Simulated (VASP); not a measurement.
Data:

```
CELL_PARAMETERS angstrom
     -2.19705     3.28680     3.81175
      2.19705    -3.28680     3.81175
      2.19705     3.28680    -3.81175
ATOMIC_POSITIONS crystal
  Cs 0.25562 0.25562 0.00000
  Cs 0.74438 0.74438 0.00000
  O  0.61545 0.00000 0.61545
  O  0.38455 0.00000 0.38455
```

All values below come from PBE GGA, VASP's PBE PAW potentials (set 64) (plane waves; VASP). Settings: 500 eV cut-off, 6×6×6 Γ-centred mesh, Gaussian smearing of 0.050 eV, potentials Cs_sv O.

### Question
Predict the energy per atom (σ→0).

### Answer

The energy per atom (σ→0) comes out as -378.0 kJ/mol of atoms.

The absolute energy has meaning only against runs of the same code, potentials and settings.

The structure comes from a computed database's Cs2O2 entry (Immm); how it stands against other phases isn't given here. It was relaxed first.
